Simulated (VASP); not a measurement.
Elastic constants (GPa) of a crystal from PBE GGA, VASP's PBE PAW potentials (set 64) in VASP 6.6.1:

|  | xx | yy | zz | yz | xz | xy |
|---|---|---|---|---|---|---|
| xx | 54.3 | 28.3 | 28.3 | 0.0 | 0.0 | 0.0 |
| yy | 28.3 | 54.3 | 28.3 | 0.0 | 0.0 | 0.0 |
| zz | 28.3 | 28.3 | 54.3 | 0.0 | 0.0 | 0.0 |
| yz | 0.0 | 0.0 | 0.0 | 25.3 | 0.0 | 0.0 |
| xz | 0.0 | 0.0 | 0.0 | 0.0 | 25.3 | 0.0 |
| xy | 0.0 | 0.0 | 0.0 | 0.0 | 0.0 | 25.3 |

Work out the Voigt, Reuss and Hill moduli, Young's modulus and Poisson's ratio.

All eigenvalues are positive (smallest 25.3 GPa), so the crystal is elastically stable (against small uniform strains). K_V = (C11+C22+C33+2(C12+C13+C23))/9 = (162.9 + 2×84.9)/9 = 37.0 GPa; G_V = (162.9 − 84.9 + 3×75.9)/15 = 20.4 GPa. From the compliances, K_R = 37.0 GPa and G_R = 18.4 GPa. Hill: K = 37.0 GPa, G = 19.4 GPa, E = 9KG/(3K+G) = 49.5 GPa, ν = (3K−2G)/(2(3K+G)) = 0.277. K/G = 1.91, above Pugh's 1.75; universal anisotropy A^U = 0.55.

With a density of 5.39 g/cm³, what are the mean sound speeds?

v_l = √((K+4G/3)/ρ) = 3.41 km/s and v_t = √(G/ρ) = 1.90 km/s. The crystal is InSb (zinc blende), cubic.

The compound is InSb in the zinc blende structure. It was relaxed first, which changed the volume by +7 %.
